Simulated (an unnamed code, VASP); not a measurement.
## ZrS2 in two plane-wave programs

One calculation is typed for both programs; each brings its own data sets. How far apart do they land? Of the first pair: The structure shown is the start of the unnamed-code relaxation below; VASP solves that cell, so the two are compared at the walk's first step.

Calculated with the unnamed code; plane waves, with VASP 6.6.1 beside it; PBE with D3(BJ).

### 1. Set-up

It takes space group P-3m1 (No. 164, trigonal). The conventional cell has a = 3.635 Å, b = 3.635 Å, c = 5.830 Å, α = 90.00°, β = 90.00°, γ = 120.00°. Nearest to S lie 3 Zr at 2.55 Å. Nearest to Zr lie 6 S at 2.55 Å. Farther neighbours and most contacts between anions are not listed.

### 2. The unnamed code: relaxation, PBE with D3(BJ)

The unnamed code runs on its default PAW (the set named soft_2) files.

The two programs are compared at the cell with which this relaxation starts, whose forces are those of its first step.

input.yaml reads:

```yaml
crystal:
  lattice:
    - [3.635, 0.0, 0.0]
    - [-1.8175, 3.1480023428, 0.0]
    - [0.0, 0.0, 5.83]
  atoms:
    - { symbol: S, position: [0.3333333333, 0.6666666667, 0.0] }
    - { symbol: Zr, position: [0.0, 0.0, 0.2487135506] }
    - { symbol: S, position: [0.6666666667, 0.3333333333, 0.4974271012] }
kpoints:
  mp_grid: { grid: [8, 8, 4] }
scf:
  occupations: { method: fixed }
  max_iter: 120
hamiltonian:
  xc: pbe
  dispersion: d3bj
output: {}
relax:
  f_tol: 0.01
  max_steps: 40
  cell: { fix: [a, b, angles] }
```

On the command line:

```bash
dft run input.yaml --threads 4 --pin off --max-ram 10240MiB --backend cpu --events-out ev --progress --plain --runs-dir out
```

Numbers of over 12 decimals in the logs are rounded to 6 here.

The log of the run:

```text
Engine: dft, x86_64-unknown-linux-gnu
Pseudopotentials: kind: paw
Pseudopotential: S, paw, valence charge 6, recommended cutoff 420 eV (normal), S.paw
Pseudopotential: Zr, paw, valence charge 12, recommended cutoff 420 eV (normal), Zr.paw
Functional definition: PBE
  parameter kappa = 0.804
  parameter beta = 0.066725
  exchange = pbe_x(kappa = kappa, mu = beta*pi^2/3)
  correlation = pbe_c(beta = beta)
Crystal: 3 atoms, lattice volume = 66.713 Å³
Basis set: ecut = 420 eV, 1315 PW (Γ), exchange–correlation on 50×50×80 points (8 copies of the dense FFT grid, shifted against one another)
Bands: 16, of which v1, the nominal top of the filled ones, is band 12 counted from 1 (11 counted from 0)
Symmetry: 12 space group operations
Space group: P-3m1 (ITA 164), of the structure as read, at distance tolerance 4.1e-5 Å
k-points: 35 of 256
Non-local potential: S, projectors of the file, l = 0: 2, l = 1: 2, l = 2: 2
Non-local potential: Zr, projectors of the file, l = 0: 3, l = 1: 2, l = 2: 2, l = 3: 2
PAW form: soft (Blöchl's): semilocal exchange-correlation on the pseudo side does not see the compensation charge
PAW one-centre angular grid: S, 110 points (default); XC on 64 Gauss nodes
PAW one-centre angular grid: Zr, 590 points (default); XC on 64 Gauss nodes
Initial density: superposition of atomic densities (neutral atoms: chi_scale 0, normalization atom), corrected by the library's trained network
Initial wavefunctions: pseudopotential atomic-orbital guess
Functional: x = pbe(κ = 0.804, μ = 0.219515), c = pbe(β = 0.066725)
SCF iter   1: F=—  HF=-5993.662625 eV  |F-HF|=—  |Δ(HF+E_count)|=         —  Δρ=1.36e-3  dr2=1.79e-3  ethr=1.77e-3  ⟨swp⟩=4.9  Hψ=2751  notcnv=0  defer=54
preconditioner: auto → Resta (q_TF=auto, 2.301 Å⁻¹)  ε∞=6.3  [insulator: Δε(μ)=0.816 eV  Ē_g=7.880 eV  n_scr=22 (ndim 8)  ℏωp=18.2 eV  f_vac=0.013  ε∞_Penn≈6.3]
SCF iter   2: F=—  HF=-5993.661687 eV  |F-HF|=—  |Δ(HF+E_count)|=   9.38e-4  Δρ=7.06e-4  dr2=3.59e-4  ethr=7.46e-6  ⟨swp⟩=2.3  Hψ=1209  notcnv=0  defer=70
SCF iter   3: F=—  HF=-5993.661876 eV  |F-HF|=—  |Δ(HF+E_count)|=   1.89e-4  Δρ=1.56e-4  dr2=1.46e-5  ethr=1.49e-6  ⟨swp⟩=2.0  Hψ=815  notcnv=0  defer=67
SCF iter   4: F=—  HF=-5993.661971 eV  |F-HF|=—  |Δ(HF+E_count)|=   9.43e-5  Δρ=4.71e-5  dr2=2.06e-6  ethr=6.07e-8  ⟨swp⟩=2.2  Hψ=845  notcnv=0
SCF iter   5: F=—  HF=-5993.661972 eV  |F-HF|=—  |Δ(HF+E_count)|=   1.47e-6  Δρ=1.15e-5  dr2=1.70e-7  ethr=8.58e-9  ⟨swp⟩=2.0  Hψ=785  notcnv=0
SCF iter   6: F=-5993.661972 eV  HF=-5993.661972 eV  |F-HF|=1.74e-8  |Δ(HF+E_count)|=   1.29e-7  Δρ=5.15e-6  dr2=3.78e-8  ethr=4.17e-10  ⟨swp⟩=4.3  Hψ=1971  notcnv=0
SCF 1 converged in 6 iterations: F = -5993.661972 eV  dr2 = 3.78e-8
  greatest PAW one-centre occupation: 0.995 electrons in one spin orbital (limit 2), on the Zr atom at site 1 (counted from 0), in its partial waves of l = 0
relax step   1: F+E_penalty+E_count = -5993.66197239 eV  Δ(F+E_penalty+E_count) = +0.000e0 eV  max|allowed force component| = 1.669e-1 eV/Å  Δτ_max = 0.0000 Å  P = +0.470 GPa  Ω = 66.713 Å³  fix = [a, b, alpha, beta, gamma]  reactions: a +0.562, b +0.562 GPa  (6 SCF iters, dr2 threshold 1.00e-7 eV, accepted)
[...]
relax step   4: F+E_penalty+E_count = -5993.66751129 eV  Δ(F+E_penalty+E_count) = -1.391e-4 eV  max|allowed force component| = 2.255e-3 eV/Å  Δτ_max = 0.0018 Å  P = -0.007 GPa  Ω = 65.505 Å³  energy of the carried Pulay correction = +1.312e-4 eV  fix = [a, b, alpha, beta, gamma]  reactions: a +0.014, b +0.014 GPa  (4 SCF iters, dr2 threshold 1.66e-7 eV, accepted)
[...]
relax step   5: F+E_penalty+E_count = -5993.66739816 eV  Δ(F+E_penalty+E_count) = +1.131e-4 eV  max|allowed force component| = 2.160e-3 eV/Å  Δτ_max = 0.0000 Å  P = -0.009 GPa  Ω = 65.505 Å³  fix = [a, b, alpha, beta, gamma]  reactions: a +0.013, b +0.013 GPa  stress off target by 5.31e-2 GPa on what of the cell is left free  SCF on the basis re-selected at this cell (its energy is not comparable with the rows above)  (6 SCF iters)
[...]
relax step   6: F+E_penalty+E_count = -5993.66741190 eV  Δ(F+E_penalty+E_count) = -1.373e-5 eV  max|allowed force component| = 2.606e-5 eV/Å  Δτ_max = 0.0009 Å  P = +0.020 GPa  Ω = 65.447 Å³  energy of the carried Pulay correction = +6.124e-6 eV  fix = [a, b, alpha, beta, gamma]  reactions: a +0.030, b +0.030 GPa  (5 SCF iters, dr2 threshold 7.04e-9 eV, accepted)
[...]
relax step   7: F+E_penalty+E_count = -5993.66740606 eV  Δ(F+E_penalty+E_count) = +5.833e-6 eV  max|allowed force component| = 3.277e-5 eV/Å  Δτ_max = 0.0000 Å  P = +0.020 GPa  Ω = 65.447 Å³  fix = [a, b, alpha, beta, gamma]  reactions: a +0.030, b +0.030 GPa  stress off target by 5.54e-4 GPa on what of the cell is left free  SCF on the basis re-selected at this cell (its energy is not comparable with the rows above)  (4 SCF iters)
basis re-selected at this cell: Δ(F+E_penalty+E_count) = +5.833e-6 eV, ΔP = -0.000 GPa vs the last step (what re-selecting the basis moved, of the pressure what is left beyond the Pulay correction that the steps carried, after the strain that the cell walked since its last selection, with what the two solves' SCF thresholds leave and, on support functions, any second-order correction that the steps lacked; it is no m [...]
SCF converged after 4 iterations
Free energy (F): -5993.667406 eV
Harris-Foulkes:  -5993.667406 eV  (|F-HF|=2.00e-11)
Internal energy: -5993.667406 eV  (E = F + TS)
E sigma→0 (E₀):  -5993.667406 eV
Fermi energy:    7.799552 eV
--- Per-component energies (eV) ---
  E_band       = -152.313549
  E_kinetic    = 547.705887
  E_local      = -1223.724471  (includes V_loc(G=0)·N_el)
  E_nonlocal   = 134.705384
  E_hartree    = 422.897483
  E_xc         = -357.278937
  E_vxc        = -367.536870  (∫ρ·V_xc dr)
  E_paw        = -4153.883264  (= ΣΔE_a)
  E_vpaw       = -89.258400  (= ΣTr[D̂ρ^β])
  E_aug_tail   = 0.000027  (compensation charges beyond the density's cutoff)
  E_ewald      = -1362.999128
  E_disp       = -1.090387  (pairwise vdW)
  E_smearing   = -0.000000  (= −TS)
  E_closure    = 0.000000  (closes the sum)
  Σ components = -5993.667406   (vs F -5993.667406, Δ=0.00e0)
--- Forces (eV/Å), atoms counted from 1 ---
  atom   1  S      0.00000000    -0.00000000    -0.00003277
  atom   2  Zr     0.00000000     0.00000000     0.00000000
  atom   3  S      0.00000000     0.00000000     0.00003277
  max |Σ_I F_I| component: 5.26e-31 eV/Å
--- Stress (GPa, compression-positive) ---
        0.029969       0.000000       0.000000
        0.000000       0.029969      -0.000000
        0.000000      -0.000000       0.000554
  P = ⅓ Tr σ = 0.0202 GPa (0.202 kbar)
--- Relaxed structure (5 steps of the walk, 5 accepted, 2 SCFs on fresh bases) ---
  F+E_penalty+E_count = -5993.66740606 eV   max|allowed force component| = 3.277e-5 eV/Å   (the final SCF, on the basis selected at the relaxed cell)
  cell:  # Å, volume = 65.4467 Å³
    - [3.635000, 0, 0]
    - [-1.817500, 3.148002, 0]
    - [0, 0, 5.719372]
  atoms:
    - { symbol: S, position: [0.333333, 0.666667, -0.00658448] }
    - { symbol: Zr, position: [0, 0, 0.248714] }
    - { symbol: S, position: [0.666667, 0.333333, 0.504012] }
```

Wall time 2.7 s (4 threads of Intel Xeon Platinum 8488C (Sapphire Rapids), shared host); peak memory 0.44 GiB.

### 3. VASP: single point, PBE with D3(BJ), start cell, pair 1

The same cell, functional and mesh now go to VASP, with its own data sets.

Lines of VASP's logs that name or quote its potential files are left out.

INCAR reads:

```
SYSTEM = ZrS2
PREC = Accurate
ENCUT = 400
EDIFF = 1E-06
NELM = 120
ISMEAR = 0
SIGMA = 0.01
LREAL = .FALSE.
ALGO = Normal
GGA = PE
IVDW = 12
NBANDS = 18
LASPH = .TRUE.
LORBIT = 11
LWAVE = .FALSE.
LCHARG = .FALSE.
ISIF = 2
GGA_COMPAT = .FALSE.
EFERMI = MIDGAP
```

POSCAR reads:

```
ZrS2
1.0
    3.6350000000      0.0000000000      0.0000000000
   -1.8175000000      3.1480020000      0.0000000000
    0.0000000000      0.0000000000      5.8300000000
S Zr
2 1
Direct
    0.3333333333      0.6666666667      0.0000000000
    0.6666666667      0.3333333333      0.4974271012
    0.0000000000      0.0000000000      0.2487135506
```

KPOINTS reads:

```
Automatic mesh
0
Gamma
8 8 4
0 0 0
```

Potentials, in the order of the species: S and Zr_sv (PBE family, release 64).

On the command line:

```bash
mpirun -np 1 vasp_std
```

The log of the run:

```text
[banner, memory and clock lines left out]
running    1 mpi-ranks, on    1 nodes
 distrk:  each k-point on    1 cores,    1 groups
 distr:  one band on    1 cores,    1 groups

 POSCAR found type information on POSCAR S Zr
 POSCAR found :  2 types and       3 ions
 LDA part: xc-table for (Slater+PW92), standard interpolation
 POSCAR, INCAR and KPOINTS ok, starting setup
 FFT: planning ... GRIDC
 FFT: planning ... GRID_SOFT
 FFT: planning ... GRID
 WAVECAR not read
 entering main loop
       N       E                     dE             d eps       ncg     rms          rms(c)
DAV:   1     0.144507416936E+03    0.14451E+03   -0.10681E+04  1260   0.100E+03
DAV:   2    -0.131337810576E+02   -0.15764E+03   -0.15512E+03  1634   0.274E+02
DAV:   3    -0.231526802669E+02   -0.10019E+02   -0.99864E+01  2120   0.576E+01
DAV:   4    -0.234147119653E+02   -0.26203E+00   -0.26182E+00  1758   0.882E+00
DAV:   5    -0.234243974333E+02   -0.96855E-02   -0.96843E-02  1958   0.131E+00    0.166E+01
DAV:   6    -0.214332665529E+02    0.19911E+01   -0.64276E+00  1392   0.145E+01    0.805E+00
DAV:   7    -0.213765099428E+02    0.56757E-01   -0.58677E-01  1922   0.426E+00    0.396E+00
DAV:   8    -0.213827095064E+02   -0.61996E-02   -0.83820E-02  1538   0.182E+00    0.698E-01
DAV:   9    -0.213826454702E+02    0.64036E-04   -0.11491E-02  1510   0.675E-01    0.522E-01
DAV:  10    -0.213829405095E+02   -0.29504E-03   -0.20856E-03  1584   0.328E-01    0.235E-01
DAV:  11    -0.213828839732E+02    0.56536E-04   -0.18109E-04  1626   0.927E-02    0.556E-02
DAV:  12    -0.213829078302E+02   -0.23857E-04   -0.74440E-05  1420   0.529E-02    0.370E-02
DAV:  13    -0.213829063863E+02    0.14439E-05   -0.44256E-06  1496   0.113E-02    0.162E-02
DAV:  14    -0.213829065428E+02   -0.15648E-06   -0.10924E-06  1294   0.586E-03
   1 F= -.22449093E+02 E0= -.22449093E+02  d E =0.000000E+00
```

Parts of OUTCAR (step 3):

```text
ion  position               nearest neighbor table
   1  0.333  0.667  0.000-   3 2.55   3 2.55   3 2.55
   2  0.667  0.333  0.497-   3 2.55   3 2.55   3 2.55
   3  0.000  0.000  0.249-   1 2.55   2 2.55   2 2.55   1 2.55   2 2.55   1 2.55

  LATTYP: Found a hexagonal cell.
 ALAT       =     3.6350000000
 C/A-ratio  =     1.6038514443

 Subroutine GETGRP returns: Found 12 space group operations
 (whereof  6 operations were pure point group operations)

The static configuration has the point symmetry C_3v.
 The point group associated with its full space group is D_3d.

 Found     35 irreducible k-points:

   k-points           NKPTS =     35   k-points in BZ     NKDIM =     35   number of bands    NBANDS=     18

   dimension x,y,z NGX =    24 NGY =   24 NGZ =   40
   dimension x,y,z NGXF=    48 NGYF=   48 NGZF=   80

   ENCUT  =  400.0 eV  29.40 Ry    5.42 a.u.   5.93  5.93  9.51*2*pi/ulx,y,z

   NELECT =      24.0000    total number of electrons

 k-points in reciprocal lattice and weights: Automatic mesh
   0.00000000  0.00000000  0.00000000       0.004
   0.12500000  0.00000000  0.00000000       0.023
   0.25000000  0.00000000  0.00000000       0.023
   0.37500000  0.00000000  0.00000000       0.023
   0.50000000  0.00000000  0.00000000       0.012
   0.12500000  0.12500000  0.00000000       0.023
   0.25000000  0.12500000  0.00000000       0.047
   0.37500000  0.12500000  0.00000000       0.047
   0.25000000  0.25000000  0.00000000       0.023
[...]
0.25000000  0.25000000  0.50000000       0.023
   0.37500000  0.25000000  0.50000000       0.023

 average (electrostatic) potential at core
       1 -85.6304       2 -85.6304       3 -79.0055

 E-fermi :   5.3224

 k-point     1 :       0.0000    0.0000    0.0000
  band No.  band energies     occupation
    ...
      8       2.0450      2.00000
      9       2.0450      2.00000
     10       4.7891      2.00000
     11       4.7891      2.00000
     12       4.9133      2.00000
     13       6.4524      0.00000
     14       6.4524      0.00000
     15       7.1936      0.00000
     16       9.7974      0.00000
     17       9.7974      0.00000
    ...

 k-point     2 :       0.1250    0.0000    0.0000
  band No.  band energies     occupation
    ...
      8       1.8947      2.00000
      9       2.1422      2.00000
     10       3.8200      2.00000
     11       4.3718      2.00000
     12       4.8945      2.00000
     13       6.5231      0.00000
     14       6.9365      0.00000
     15       7.3772      0.00000
     16       9.4844      0.00000
     17       9.7779      0.00000
    ...

 k-point     3 :       0.2500    0.0000    0.0000
  band No.  band energies     occupation
    ...
      8       1.7411      2.00000
      9       2.3155      2.00000
     10       2.3270      2.00000
     11       3.8396      2.00000
     12       4.3907      2.00000
     13       6.2822      0.00000
     14       7.5988      0.00000
     15       7.8745      0.00000
     16       9.8855      0.00000
     17       9.9941      0.00000
    ...

 Edisp (eV)   -1.06619

  Total       0.20362     0.20362     0.10928    -0.00000     0.00000     0.00000
  in kB       4.89005     4.89005     2.62450    -0.00000     0.00000     0.00000
  external pressure =        4.13 kB  Pullay stress =        0.00 kB

  energy-cutoff  :      400.00
  volume of cell :       66.71
      direct lattice vectors                 reciprocal lattice vectors
     3.635000000  0.000000000  0.000000000     0.275103164  0.158830903  0.000000000
    -1.817500000  3.148002000  0.000000000     0.000000000  0.317661806  0.000000000
     0.000000000  0.000000000  5.830000000     0.000000000  0.000000000  0.171526587

 POSITION                                       TOTAL-FORCE (eV/Angst)
 -----------------------------------------------------------------------------------
     -0.00000      2.09867      0.00000         0.000000     -0.000000     -0.176655
      1.81750      1.04933      2.90000        -0.000000      0.000000      0.176655
      0.00000      0.00000      1.45000         0.000000      0.000000      0.000000
 -----------------------------------------------------------------------------------
    total drift:                                0.000000     -0.000000     -0.000003

  FREE ENERGIE OF THE ION-ELECTRON SYSTEM (eV)
  ---------------------------------------------------
  free  energy   TOTEN  =       -22.4490934250 eV

  energy  without entropy=      -22.4490934250  energy(sigma->0) =      -22.44909343

 total charge
# of ion       s       p       d       tot
------------------------------------------
    1        1.346   2.419   0.000   3.765
    2        1.346   2.419   0.000   3.765
    3        2.174   6.027   1.462   9.663
--------------------------------------------------
tot          4.867  10.864   1.462  17.193

[... 3 further parts left out ...]
```

The run ends at a pressure of 0.41 GPa, with forces up to 0.18 eV/Å.

### 4. Differences

Known differences besides the potentials themselves: fixed occupations in the unnamed code, narrow Gaussian smearing in VASP; the cutoff is 420 eV in the unnamed code and 400 eV in VASP. Total energies have different zeros and are not compared.

Forces (eV/Å; atoms numbered as in POSCAR):

| atom | unnamed code x, y, z | VASP x, y, z |
| --- | --- | --- |
| S1 | 0.000, 0.000, -0.167 | 0.000, 0.000, -0.177 |
| S2 | 0.000, 0.000, 0.167 | 0.000, 0.000, 0.177 |
| Zr3 | 0.000, 0.000, 0.000 | 0.000, 0.000, 0.000 |

The forces differ by 4.6 meV/Å r.m.s., which is 5.5 % of the r.m.s. force of 0.083 eV/Å (both taken over all components).

### 5. The unnamed code: relaxation, PBE with D3(BJ)

This run makes the geometry at which the two programs are then compared. The cell compared in this pair holds 65.45 Å³, against 66.71 Å³ for the pair before.

The structure compared here is the end of the unnamed-code relaxation.

This is the run of step 2 again, met here at its other cell.

### 6. VASP: single point, PBE with D3(BJ), cell relaxed in part, pair 2

The same cell, functional and mesh now go to VASP, with its own data sets.

INCAR: that of step 3 with these lines changed.

```diff
@@ -2,3 +2,3 @@
 PREC = Accurate
-ENCUT = 400
+ENCUT = 500
 EDIFF = 1E-06
```

POSCAR reads:

```
ZrS2
1.0
    3.6350000000      0.0000000000      0.0000000000
   -1.8175000000      3.1480023428      0.0000000000
    0.0000000000      0.0000000000      5.7193716283
S Zr
2 1
Direct
    0.3333333333      0.6666666667      0.9934155202
    0.6666666667      0.3333333333      0.5040115810
    0.0000000000      0.0000000000      0.2487135506
```

KPOINTS is that of step 3.

On the command line:

```bash
mpirun -np 1 vasp_std
```

The log of the run:

```text
[... set-up lines as in an earlier step ...]
 entering main loop
       N       E                     dE             d eps       ncg     rms          rms(c)
DAV:   1     0.167229249649E+03    0.16723E+03   -0.11889E+04  1260   0.119E+03
DAV:   2    -0.119188488132E+02   -0.17915E+03   -0.17554E+03  1614   0.299E+02
DAV:   3    -0.231179629502E+02   -0.11199E+02   -0.11163E+02  2196   0.645E+01
DAV:   4    -0.233950594803E+02   -0.27710E+00   -0.27688E+00  1708   0.954E+00
[...]
DAV:  12    -0.213653249046E+02   -0.26209E-04   -0.81498E-05  1494   0.571E-02    0.368E-02
DAV:  13    -0.213653219882E+02    0.29163E-05   -0.67731E-06  1488   0.138E-02    0.141E-02
DAV:  14    -0.213653220840E+02   -0.95756E-07   -0.70242E-07   992   0.490E-03
   1 F= -.22455429E+02 E0= -.22455429E+02  d E =0.000000E+00
```

OUTCAR, selected parts (step 6):

```text
 Edisp (eV)   -1.09011

  Total      -0.00672    -0.00672     0.00033     0.00000     0.00000     0.00000
  in kB      -0.16440    -0.16440     0.00802     0.00000     0.00000     0.00000
  external pressure =       -0.11 kB  Pullay stress =        0.00 kB

 POSITION                                       TOTAL-FORCE (eV/Angst)
 -----------------------------------------------------------------------------------
     -0.00000      2.09867      5.68171         0.000000      0.000000     -0.007005
      1.81750      1.04933      2.88263        -0.000000     -0.000000      0.007005
      0.00000      0.00000      1.42249         0.000000      0.000000      0.000000
 -----------------------------------------------------------------------------------
    total drift:                               -0.000000     -0.000000      0.000002

  FREE ENERGIE OF THE ION-ELECTRON SYSTEM (eV)
  ---------------------------------------------------
  free  energy   TOTEN  =       -22.4554288973 eV

  energy  without entropy=      -22.4554288973  energy(sigma->0) =      -22.45542890

[... 1 part as in an earlier step ...]

[... 2 further parts left out ...]
[key lines of the parts left out:]
E-fermi :   5.6031
```

The run ends at a pressure of -0.01 GPa, with forces up to 0.0070 eV/Å.

### 7. Side by side

What differs besides the data sets and the points named for the pairs above, as far as they apply: the cutoff is 420 eV in the unnamed code and 500 eV in VASP; the unnamed code's pressure holds a Pulay correction, VASP's none. Total energies have different zeros and are not compared.

The two programs side by side:

```csv
quantity,unnamed code,VASP,difference
pressure (GPa),0.02,-0.01,+0.03
gap on the k mesh (eV),0.658,0.662,-0.004
```

The largest component of a force difference here is 7 meV/Å. A gap on the mesh is an upper bound, since the band edges may lie between its points.

### 8. Outcome

| Quantity | Value |
| --- | --- |
| r.m.s. force difference (single point, PBE with D3(BJ), start cell, pair 1) | 4.6 meV/Å |
| difference in gap on the k mesh (single point, PBE with D3(BJ), cell relaxed in part, pair 2) | -0.0040 eV |

In words: The r.m.s. force difference is 4.6 meV/Å (single point, PBE with D3(BJ), start cell, pair 1), within the 12 meV/Å picked in this series as the mark of a large difference. Such differences can come from data sets, numerical settings and the points named under the comparisons, not from the functional's error against experiment.

[Lines on the potential files, build, host, timing and source positions are cut from VASP's logs without a mark.]

[Logs are printed without paths, hosts, clocks, repeated set-up lines and the standing remarks that a program may print on its own settings, such as how far it seeks lower states.]

[Hosts, paths, dates, database ids (printed as entryN), source tags and the programs' standing remarks are cut or masked in the printed files.]

[VASP runs that did not converge can be left out without a line of their own.]
